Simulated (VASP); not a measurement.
# PW (P1) in VASP: single point with PBE

Aim: the single point of PW with PBE.

All numbers are computed with VASP 6.6.1; they aren't measurements. Logs are shortened: lines on timing, memory, paths and dates and some standing lists are left out, and cuts for length are marked.

## (1) The cell of the first run

The typed cell holds 2 atoms: a = 3.502 Å, b = 3.562 Å, c = 3.489 Å, α = 59.14°, β = 59.63°, γ = 60.24°.

## (2) Single point, PBE (atoms moved at random and the cell strained at random)

Contents of INCAR:

```
ALGO     = Normal         # electronic algorithm
EDIFF    = 1E-6           # SCF threshold, eV
ENCUT    = 500            # plane-wave cutoff, eV
GGA      = PE             # functional
GGA_COMPAT= F            
ISIF     = 2              # what is computed and relaxed
ISMEAR   = 0              # smearing method
LASPH    = T              # aspherical terms in the spheres
LCHARG   = F              # write CHGCAR
LREAL    = F              # projectors in reciprocal space
LWAVE    = F              # write WAVECAR
NBANDS   = 16             # bands
NELM     = 120            # most SCF steps
PREC     = Accurate       # precision mode
SIGMA    = 0.05           # smearing width, eV
```

Contents of KPOINTS:

```
k-points
0
Gamma
  12 12 12
```

Contents of POSCAR:

```
PW
1.0
    0.0107325714      2.4745955986      2.4774324318
    2.5371247742     -0.0122096259      2.5003746292
    2.4866165476      2.4470295694      0.0382986007
W P
1 1
Direct
    0.5281319148      0.4240025086      0.5185102617
   -0.0281319148      0.0759974914     -0.0185102617
```

Potentials or basis: VASP PAW PBE potentials, release 64 (W_sv, P).

On the command line:

```sh
$ cat potpaw_PBE.64/W_sv/POTCAR potpaw_PBE.64/P/POTCAR > POTCAR
$ mpirun -np 1 vasp_std > vasp.out
```

OUTCAR:

```text
EDIFF = 1E-6
   ENCUT = 500
   GGA = PE
   ISIF = 2
   ISMEAR = 0
   LASPH = T
   LREAL = F
   NELM = 120
   PREC = Accurate

 ion  position               nearest neighbor table
   1  0.528  0.424  0.519-   2 2.23   2 2.26   2 2.27   2 2.73   2 2.74   2 2.82
   2  0.972  0.076  0.981-   1 2.23   1 2.26   1 2.27   1 2.73   1 2.74   1 2.82

  LATTYP: Found a triclinic cell.
 ALAT       =     3.5016296233
 B/A-ratio  =     1.4090636507
 C/A-ratio  =     2.2505433867
 COS(alpha) =     0.0006795750
 COS(beta)  =     0.6692368933
 COS(gamma) =     0.7088491902

  Lattice vectors:

 A1 = (  -0.0107325714,  -2.4745955986,  -2.4774324318)
 A2 = (   0.0397756552,  -4.9338347939,  -0.0153564033)
 A3 = (  -2.5983655722,  -0.0031467774,  -7.4398830895)

Analysis of symmetry for initial positions (statically):
=====================================================================
 Subroutine PRICEL returns:
 Original cell was already a primitive cell.

 Routine SETGRP: Setting up the symmetry group for a
 triclinic supercell.

 Subroutine GETGRP returns: Found  1 space group operations
 (whereof  1 operations were pure point group operations)
 out of a pool of  2 trial point group operations.

The static configuration has the point symmetry C_1 .

Analysis of symmetry for dynamics (positions and initial velocities):
=====================================================================
 Subroutine PRICEL returns:
 Original cell was already a primitive cell.

 Routine SETGRP: Setting up the symmetry group for a
 triclinic supercell.

 Subroutine GETGRP returns: Found  1 space group operations
 (whereof  1 operations were pure point group operations)
 out of a pool of  2 trial point group operations.

The dynamic configuration has the point symmetry C_1 .

 Subroutine INISYM returns: Found  1 space group operations
 (whereof  1 operations are pure point group operations),
 and found     1 'primitive' translations

----------------------------------------------------------------------------------------

                                     Primitive cell

  volume of cell :      30.5358

  direct lattice vectors                    reciprocal lattice vectors
     0.010732571  2.474595599  2.477432432    -0.200386620  0.200430711  0.204310601
     2.537124774 -0.012209626  2.500374629     0.195429109 -0.201731115  0.200653494
     2.486616548  2.447029569  0.038298601     0.203619103  0.204963597 -0.205611005

  length of vectors
     3.501629623  3.562165701  3.488937138     0.349385302  0.345180828  0.354607813

  position of ions in fractional coordinates (direct lattice)
     0.528131915  0.424002509  0.518510262
     0.971868085  0.075997491  0.981489738

  ion indices of the primitive-cell ions
   primitive index   ion index
                 1           1
                 2           2

----------------------------------------------------------------------------------------

 KPOINTS: k-points

Automatic generation of k-mesh.
 Grid dimensions read from file:
 generate k-points for:   12   12   12

 Generating k-lattice:

  Cartesian coordinates                     Fractional coordinates (reciprocal lattice)
    -0.016698885  0.016702559  0.017025883     0.083333333 -0.000000000 -0.000000000
     0.016285759 -0.016810926  0.016721124     0.000000000  0.083333333  0.000000000
     0.016968259  0.017080300 -0.017134250     0.000000000  0.000000000  0.083333333

  Length of vectors
     0.029115442  0.028765069  0.029550651

  Shift w.r.t. Gamma in fractional coordinates (k-lattice)
     0.000000000  0.000000000  0.000000000

 Subroutine IBZKPT returns following result:
 ===========================================

 Found    868 irreducible k-points:

 Following reciprocal coordinates:
            Coordinates               Weight
  0.000000  0.000000  0.000000      1.000000
  0.083333  0.000000  0.000000      2.000000
  0.166667  0.000000  0.000000      2.000000
  0.250000  0.000000  0.000000      2.000000
  0.333333  0.000000  0.000000      2.000000
  0.416667  0.000000  0.000000      2.000000
[... 16 lines left out ...]
  0.250000  0.166667  0.000000      2.000000
  0.333333  0.166667  0.000000      2.000000
 [... further k-points ...]
   k-points           NKPTS =    868   k-points in BZ     NKDIM =    868   number of bands    NBANDS=     16
   number of dos      NEDOS =    301   number of ions     NIONS =      2
   total plane-waves  NPLWV =  21952
   dimension x,y,z NGX =    28 NGY =   28 NGZ =   28
   dimension x,y,z NGXF=    56 NGYF=   56 NGZF=   56
   ions per type =               1   1
   NGX,Y,Z   is equivalent  to a cutoff of  13.29, 13.07, 13.34 a.u.
   NGXF,Y,Z  is equivalent  to a cutoff of  26.59, 26.14, 26.68 a.u.
 SYSTEM =  unknown system
   PREC   = accura    normal or accurate (medium, high low for compatibility)
   ISTART =      0    job   : 0-new  1-cont  2-samecut
   ICHARG =      2    charge: 1-file 2-atom 10-const
   ISPIN  =      1    spin polarized calculation?
   LNONCOLLINEAR =      F non collinear calculations
   LSORBIT =      F    spin-orbit coupling
   LASPH  =      T    aspherical Exc in radial PAW
   ENCUT  =  500.0 eV  36.75 Ry    6.06 a.u.   6.38  6.49  6.36*2*pi/ulx,y,z
   NELM   =    120;   NELMIN=  2; NELMDL= -5     # of ELM steps
   EDIFF  = 0.1E-05   stopping-criterion for ELM
   LREAL  =      F    real-space projection
   EDIFFG = 0.1E-04   stopping-criterion for IOM
   NSW    =      0    number of steps for IOM
   IBRION =     -1    ionic relax: 0-MD 1-quasi-New 2-CG
   NFREE  =      0    steps in history (QN), initial steepest desc. (CG)
   ISIF   =      2    stress and relaxation
   ISYM   =      2    0-nonsym 1-usesym 2-fastsym
   POTIM  = 0.5000    time-step for ionic-motion
   TEBEG  =    0.0;   TEEND  =   0.0 temperature during run
   PSTRESS=    0.0 pullay stress
   NELECT =      19.0000    total number of electrons
   NUPDOWN=      -1.0000    fix difference up-down
   EMIN   =  10.00;   EMAX   =-10.00  energy-range for DOS
   EFERMI =   0.00;   METHOD = LEGACY
   ISMEAR =     0;   SIGMA  =   0.05  broadening in eV -4-tet -1-fermi 0-gaus
   EFERMI_NEDOS =   21; number of points for ismear=-14 and -15
   IALGO  =     38    algorithm
   IMIX   =      4    mixing-type and parameters
     AMIX     =   0.40;   BMIX     =  1.00
     AMIX_MAG =   1.60;   BMIX_MAG =  1.00
  volume/ion in A,a.u.               =      15.27       103.03
  Fermi-wavevector in a.u.,A,eV,Ry     =   1.397622  2.641123 26.576909  1.953348
  Thomas-Fermi vector in A             =   2.520860
   LORBIT       =      0    0 simple, 1 ext, 2 COOP (PROOUT), +10 PAW based schemes
   GGA     = PE    functional components
   LHFCALC =     F    Hartree Fock is set to
   AEXX    =    0.0000 exact exchange contribution
   IVDW    =     0    specifies the selected vdW correction
   LEPSILON=     F    determine dielectric tensor
   LRPA    =     F    only Hartree local field effects (RPA)
 non-spin polarized calculation
 Gauss-broadening in eV      SIGMA  =   0.05
  energy-cutoff  :      500.00
  volume of cell :       30.54
 maximum number of plane-waves:       790
 NGX is ok and might be reduce to    28
   NGX = 13   NGY = 13   NGZ = 13

 number of electron      19.0000000 magnetization

 Free energy of the ion-electron system (eV)
  ---------------------------------------------------
  ext. energy  EPLUGINS =         0.00000000
  ---------------------------------------------------
  free energy    TOTEN  =       -17.00145123 eV

  energy without entropy =      -16.99868710  energy(sigma->0) =      -17.00006917

 E-fermi :  10.8165     XC(G=0): -12.3816

 val. band max:       10.8164721209   @ k =   0.5000   0.1667   0.0833
 cond. band min:      10.8171248055   @ k =  -0.3333  -0.3333   0.3333
 fundamental gap:      0.0006526846
 Fermi energy:        10.8165323057

 k-point     1 :       0.0000    0.0000    0.0000
  band No.  band energies     occupation
      1     -63.5801      2.00000
      2     -27.8601      2.00000
      3     -27.8441      2.00000
      4     -27.8368      2.00000
      5      -3.5539      2.00000
      6       7.1096      2.00000
[... 8 lines left out ...]
     15      18.0395      0.00000
     16      24.6014      0.00000

 k-point     2 :       0.0833    0.0000    0.0000
  band No.  band energies     occupation
      1     -63.5797      2.00000
      2     -27.8622      2.00000
      3     -27.8529      2.00000
      4     -27.8411      2.00000
      5      -3.4157      2.00000
      6       6.5696      2.00000
[... 8 lines left out ...]
     15      18.3576      0.00000
     16      23.2554      0.00000

 k-point     3 :       0.1667    0.0000    0.0000
  band No.  band energies     occupation
      1     -63.5785      2.00000
      2     -27.8874      2.00000
      3     -27.8636      2.00000
      4     -27.8469      2.00000
      5      -3.0129      2.00000
      6       5.7919      2.00000
[... 8 lines left out ...]
     15      19.1777      0.00000
     16      21.5534      0.00000

 k-point     4 :       0.2500    0.0000    0.0000
  band No.  band energies     occupation
      1     -63.5769      2.00000
      2     -27.9319      2.00000
      3     -27.8688      2.00000
      4     -27.8537      2.00000
      5      -2.3830      2.00000
      6       4.8683      2.00000
[... 8 lines left out ...]
     15      20.0928      0.00000
     16      20.7354      0.00000
[... 324 lines left out ...]
 k-point    22 :       0.1667    0.1667    0.0000
  band No.  band energies     occupation
      1     -63.5780      2.00000
      2     -27.8941      2.00000
      3     -27.8656      2.00000
      4     -27.8557      2.00000
      5      -2.8679      2.00000
      6       5.6659      2.00000
[... 8 lines left out ...]
     15      19.6557      0.00000
     16      21.2799      0.00000

 k-point    23 :       0.2500    0.1667    0.0000
  band No.  band energies     occupation
      1     -63.5767      2.00000
      2     -27.9191      2.00000
      3     -27.8772      2.00000
      4     -27.8637      2.00000
      5      -2.4344      2.00000
      6       5.1355      2.00000
[... 8 lines left out ...]
     15      20.5239      0.00000
     16      21.1005      0.00000

 k-point    24 :       0.3333    0.1667    0.0000
  band No.  band energies     occupation
      1     -63.5752      2.00000
      2     -27.9564      2.00000
      3     -27.8845      2.00000
      4     -27.8706      2.00000
      5      -1.8403      2.00000
      6       4.5188      2.00000
[... 8 lines left out ...]
     15      20.2947      0.00000
     16      20.6771      0.00000

 [... further k-points ...]

------------------------ aborting loop because EDIFF is reached ----------------------------------------

  FORCE on cell =-STRESS in cart. coord.  units (eV):
  Direction    XX          YY          ZZ          XY          YZ          ZX
  --------------------------------------------------------------------------------------
  -------------------------------------------------------------------------------------
  Total        4.3349618      3.0294142      3.2738536      1.2530998      1.3063433     -1.1598155
  in kB      227.4506003    158.9499758    171.7754387     65.7487459     68.5423732    -60.8542254
  external PRESSURE =     186.0586716 kB  Pullay stress =       0.0000000 kB

 VOLUME and BASIS-vectors are now :
 -----------------------------------------------------------------------------
  energy-cutoff  :      500.00
  volume of cell :       30.54
      direct lattice vectors                 reciprocal lattice vectors
     0.010732571  2.474595599  2.477432432    -0.200386620  0.200430711  0.204310601
     2.537124774 -0.012209626  2.500374629     0.195429109 -0.201731115  0.200653494
     2.486616548  2.447029569  0.038298601     0.203619103  0.204963597 -0.205611005

 POSITION                                       TOTAL-FORCE (eV/Angst)
 -----------------------------------------------------------------------------------
      2.37075      2.57055      2.38843         1.710405     -1.508347      1.599903
      2.64383      4.80579      2.63535        -1.710405      1.508347     -1.599903
 -----------------------------------------------------------------------------------
    total drift:                                0.000069     -0.000040      0.000008

  FREE ENERGIE OF THE ION-ELECTRON SYSTEM (eV)
  ---------------------------------------------------
  free  energy   TOTEN  =       -17.0014512346 eV

  energy  without entropy=      -16.9986871011  energy(sigma->0) =      -17.00006917
```

Wall time 13 min (1 thread of Intel Xeon 8259CL, shared host); peak memory 0.49 GiB.

Results:

| Quantity | Value |
| --- | --- |
| Free energy | -17.0015 eV |
| Pressure | 18.6 GPa |
| Largest force | 2.786 eV/Å |
| Band gap on the k mesh | zero (an odd number of electrons rules out a gap without spin polarisation) |

Forces in eV/Å, atoms in the order of the input:
```
W    1.710 -1.508  1.600
P   -1.710  1.508 -1.600
```

Caveat: the cell differs from its parent crystal (atoms moved at random and the cell strained at random); the cell stands under pressure; spin-orbit coupling is left out, which moves the levels of the heavy elements; forces of over 1 eV/Å act on the atoms, so gaps and moduli don't describe the material at rest.
